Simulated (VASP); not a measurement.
Calculation: PBE GGA, VASP's PBE PAW potentials (set 64) (plane waves; VASP).

VASP input:

**KPOINTS**
```
Automatic mesh
0
Gamma
8 8 4
0 0 0
```

**INCAR**
```
# general
SYSTEM  = ZrSe2
PREC    = Accurate
ENCUT   = 300   # plane-wave cut-off (eV)
LREAL   = .False.   # projection in real space or not
LASPH   = .True.   # aspherical one-centre terms

# electronic loop
EDIFF   = 1E-6
NELM    = 100
ALGO    = Normal
LMAXMIX = 4   # l cut-off of mixed one-centre charges

# smearing
ISMEAR  = -1   # Fermi-Dirac
SIGMA   = 0.05   # width (eV)

# functional
GGA     = PE   # PBE

# ions
ISIF    = 2   # forces and stress, cell fixed

# output
LWAVE   = .False.
LCHARG  = .False.
```

File POSCAR:
```
ZrSe2
1
    3.6680710000     0.0000000000     0.0000000000
   -1.8340360000     3.1766440000     0.0000000000
    0.0000000000     0.0000000000     6.1596450000
Zr Se
1 2
Direct
  0.0000000000   0.0000000000   0.0000000000
  0.6666670000   0.3333330000   0.7558800000
  0.3333330000   0.6666670000   0.2441200000
```

POTCAR, in this order: Zr_sv Se (PBE.64 set). Program: vasp_std.

The run wrote:

**OUTCAR**
```
 ion  position               nearest neighbor table
   1  0.000  0.000  0.000-   2 2.60   3 2.60   2 2.60   3 2.60   2 2.60   3 2.60
   2  0.667  0.333  0.756-   1 2.60   1 2.60   1 2.60
   3  0.333  0.667  0.244-   1 2.60   1 2.60   1 2.60
  LATTYP: Found a hexagonal cell.
 ALAT       =     3.6680710000
 C/A-ratio  =     1.6792600252
 Subroutine PRICEL returns:
 Original cell was already a primitive cell.
 Subroutine GETGRP returns: Found 12 space group operations
The static configuration has the point symmetry D_3d.
The dynamic configuration has the point symmetry D_3d.
 Subroutine INISYM returns: Found 12 space group operations
 Subroutine IBZKPT returns following result:
 Found     35 irreducible k-points:

 Following reciprocal coordinates:
            Coordinates               Weight
  0.000000  0.000000  0.000000      1.000000
  0.125000 -0.000000  0.000000      6.000000
  0.250000 -0.000000  0.000000      6.000000
  0.375000  0.000000  0.000000      6.000000
  0.500000 -0.000000  0.000000      3.000000
  0.125000  0.125000  0.000000      6.000000
  0.250000  0.125000  0.000000     12.000000
  0.375000  0.125000  0.000000     12.000000
  0.250000  0.250000  0.000000      6.000000
  0.375000  0.250000  0.000000      6.000000
  0.000000  0.000000  0.250000      2.000000
  0.125000 -0.000000  0.250000      6.000000
  0.000000  0.125000  0.250000      6.000000
  0.250000 -0.000000  0.250000      6.000000
  0.000000  0.250000  0.250000      6.000000
  0.375000  0.000000  0.250000      6.000000
  0.000000  0.375000  0.250000      6.000000
  0.500000 -0.000000  0.250000      6.000000
  0.125000  0.125000  0.250000     12.000000
  0.250000  0.125000  0.250000     12.000000
 -0.125000  0.375000  0.250000     12.000000
  0.375000  0.125000  0.250000     12.000000
...
```

**OSZICAR**
```
       N       E                     dE             d eps       ncg     rms          rms(c)
DAV:   1     0.121512398793E+03    0.12151E+03   -0.90975E+03  1152   0.911E+02
DAV:   2    -0.148031992351E+02   -0.13632E+03   -0.13469E+03  1528   0.250E+02
DAV:   3    -0.205062226738E+02   -0.57030E+01   -0.56940E+01  1912   0.483E+01
DAV:   4    -0.205860580733E+02   -0.79835E-01   -0.79826E-01  1480   0.552E+00
DAV:   5    -0.205882039693E+02   -0.21459E-02   -0.21459E-02  1768   0.644E-01    0.169E+01
DAV:   6    -0.193400881152E+02    0.12481E+01   -0.52830E+00  1280   0.131E+01    0.719E+00
DAV:   7    -0.192694617452E+02    0.70626E-01   -0.48432E-01  1560   0.404E+00    0.280E+00
DAV:   8    -0.192728812533E+02   -0.34195E-02   -0.67622E-02  1512   0.156E+00    0.554E-01
DAV:   9    -0.192730240902E+02   -0.14284E-03   -0.87968E-03  1328   0.675E-01    0.190E-01
DAV:  10    -0.192732029358E+02   -0.17885E-03   -0.80800E-04  1808   0.206E-01    0.715E-02
DAV:  11    -0.192731979920E+02    0.49437E-05   -0.36533E-05  1488   0.474E-02    0.227E-02
DAV:  12    -0.192732155721E+02   -0.17580E-04   -0.33788E-05  1296   0.370E-02    0.754E-03
DAV:  13    -0.192732169266E+02   -0.13546E-05   -0.15856E-06  1328   0.730E-03    0.255E-03
DAV:  14    -0.192732171862E+02   -0.25955E-06   -0.71607E-07   880   0.543E-03
   1 F= -.19273217E+02 E0= -.19272668E+02  d E =-.109794E-02
```

**OUTCAR**
```
------------------------ aborting loop because EDIFF is reached ----------------------------------------
  FORCE on cell =-STRESS in cart. coord.  units (eV):
  Direction    XX          YY          ZZ          XY          YZ          ZX
  --------------------------------------------------------------------------------------
  Total        5.1031578      5.1031621      5.1541357     -0.0000008      0.0000000      0.0000000
  in kB      113.9167583    113.9168538    115.0547278     -0.0000179      0.0000000      0.0000000
  external PRESSURE =     114.2961133 kB  Pullay stress =       0.0000000 kB
  volume of cell :       71.77
      direct lattice vectors                 reciprocal lattice vectors
     3.668071000  0.000000000  0.000000000     0.272622858  0.157398858  0.000000000
    -1.834036000  3.176644000  0.000000000     0.000000000  0.314797629  0.000000000
     0.000000000  0.000000000  6.159645000     0.000000000  0.000000000  0.162347018
  FREE ENERGIE OF THE ION-ELECTRON SYSTEM (eV)
  ---------------------------------------------------
  free  energy   TOTEN  =       -19.2732171862 eV

  energy  without entropy=      -19.2721192496  energy(sigma->0) =      -19.27266822
```
(Selected blocks of OUTCAR.)

At this cut-off the stress carries a Pulay error, which pulls relaxed volumes low.

The structure comes from a computed database's ZrSe2 entry; how it stands against other phases isn't given here. The cell was not relaxed at this level, and its volume differs by -5.9 % from the start's.
